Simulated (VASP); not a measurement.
Energy against volume of EuO (rock salt). Level of theory: PBE GGA with D4 dispersion, VASP's PBE PAW potentials (set 64) (plane waves; VASP). Numerical set-up: 520 eV cut-off, 9×9×9 Γ-centred mesh, Gaussian smearing of 0.050 eV, potentials Eu_2 O.

The 4f electrons are frozen in the core of the lanthanide potential, so 4f levels, which can set the real gap, and their magnetism are missing.

| V (Å³/atom) | E (eV/atom) |
|---|---|
| 14.571 | -6.86797 |
| 15.022 | -6.87371 |
| 15.472 | -6.86937 |
| 15.923 | -6.85659 |

Task: Fit these four points and predict the energy of the run at 14.120 Å³/atom.

Result: A cubic in V^(−2/3), the third-order Birch-Murnaghan form, passes through the four points with V0 = 15.04 Å³/atom and B0 = 118 GPa, and gives -6.8502 eV/atom there. The run gave -6.8504 eV/atom, -0.2 meV/atom from the fit; all five points give B0 = 118 GPa.

The compound is EuO in the rock salt structure. It was relaxed first, which changed the volume by -11 %.
